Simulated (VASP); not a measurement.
```
Te
1.0
    2.26649    -3.92567     0.00000
    2.26649     3.92567     0.00000
    0.00000     0.00000     5.94544
Te
3
Direct
  0.00000   0.26716   0.66667
  0.73284   0.73284   0.00000
  0.26716   0.00000   0.33333
```

These are PBE GGA, VASP's PBE PAW potentials (set 64) (plane waves; VASP 6.6.1) values and carry that method's errors. Settings: 480 eV cut-off, 6×6×4 Γ-centred mesh, Gaussian smearing of 0.050 eV, potentials Te.

Energy and stress use the plane-wave basis of the starting cell.

Question: The ions, cell shape and volume at an external pressure of 10.0 GPa are relaxed. Predict the relaxed structure.

Answer: 
```
Te
1.0
    1.98689    -3.44139     0.00000
    1.98689     3.44139     0.00000
    0.00000     0.00000     6.09525
Te
3
Direct
  0.00000   0.30601   0.66667
  0.69399   0.69399   0.00000
  0.30601   0.00000   0.33333
```
Space group P3_121 (152), at a tolerance of 0.03 Å.

Question: How do energy and volume change from the first to the last step?

Answer: The energy (σ→0) changes by +177.8 meV/atom and the volume by -21.2 %, in 18 ionic steps.

```
step  E(σ→0) (eV)  max force (eV/Å)  pressure (GPa)  volume (Å³)
----  -----------  ----------------  --------------  -----------
1         -9.4271             0.007            0.00       105.80
2         -7.1883             2.734           32.35        75.56
3         -9.0483             0.959            9.48        91.04
4         -9.0206             0.998            9.91        90.58
5         -9.0177             0.659           10.16        88.04
6         -8.8106             0.152           12.42        82.44
7         -9.1269             0.094            5.55        88.19
8         -8.9546             0.037            9.72        84.44
9         -8.9521             0.040            9.77        84.40
10        -8.9381             0.029            9.86        84.15
11        -8.9164             0.032            9.98        83.78
12        -8.8722             0.018           10.25        83.02
13        -8.8871             0.029           10.16        83.26
14        -8.8805             0.024           10.20        83.15
15        -8.9162             0.015            9.32        83.75
16        -8.8881             0.016           10.02        83.27
17        -8.8920             0.010            9.98        83.33
18        -8.8936             0.008            9.96        83.35
```

The compound is Te in the trig structure. This run relaxes it under an external pressure of 10 GPa. Symmetry was kept, so distortions that lower it aren't found. The k-mesh is coarse (spacing up to 0.30 per Å, 2π included), so the numbers may not be converged in it.
